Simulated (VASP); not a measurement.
All values below come from LDA (Ceperley-Alder, Perdew-Zunger), VASP's LDA PAW potentials (set 64) (plane waves; VASP 6.6.1).

A VASP calculation is set up with these files.

### INCAR
```
SYSTEM=Rb
PREC=Accurate; ENCUT=500; LREAL=F
LASPH=T
EDIFF=1E-6; NELM=100; ALGO=Normal
LMAXMIX=4
ISMEAR=1; SIGMA=0.1
IBRION=2; NSW=40; ISIF=3
EDIFFG=-0.02; PSTRESS=50
LWAVE=F; LCHARG=F
```

**POSCAR**
```
Rb
1.0
 -2.2374996024   2.2374996024   2.2374996024
  2.2374996024  -2.2374996024   2.2374996024
  2.2374996024   2.2374996024  -2.2374996024
Rb
1
Cart
  0.0000000000   0.0000000000   0.0000000000
```

### KPOINTS
```
Automatic mesh
0
Gamma
12 12 12
0 0 0
```

POTCAR, in this order: Rb_sv (LDA.64 set). Program: vasp_std.

Question: Predict the energy per atom (σ→0) and band gap (on the k-mesh).

Answer: 
| Quantity | Value |
|---|---|
| energy per atom (σ→0) | -0.709 eV/atom |
| band gap (on the k-mesh) | none (metal, semimetal or under 0.01 eV) |

File OSZICAR:
```
...
DAV:   4    -0.719815381802E+00   -0.22392E-01   -0.22349E-01  1744   0.281E+00
DAV:   5    -0.720075116076E+00   -0.25973E-03   -0.25973E-03  1768   0.207E-01    0.276E+00
DAV:   6    -0.711011542485E+00    0.90636E-02   -0.14369E-02  1408   0.818E-01    0.177E+00
DAV:   7    -0.709470008656E+00    0.15415E-02   -0.20514E-02  1632   0.967E-01    0.238E-01
DAV:   8    -0.709266772468E+00    0.20324E-03   -0.19457E-03  1456   0.361E-01    0.276E-02
DAV:   9    -0.709264048308E+00    0.27242E-05   -0.57527E-05  1832   0.558E-02    0.137E-02
DAV:  10    -0.709264540775E+00   -0.49247E-06   -0.14238E-06  1392   0.907E-03
   1 F= 0.68906108E+00 E0= 0.68956842E+00  d E =0.689061E+00
```

The compound is Rb in the bcc structure. It was relaxed first under an external pressure of 5 GPa. With PSTRESS set, F and E0 in the last line of OSZICAR include the pressure–volume term, so they are enthalpies; the energy per atom in the table leaves it out.
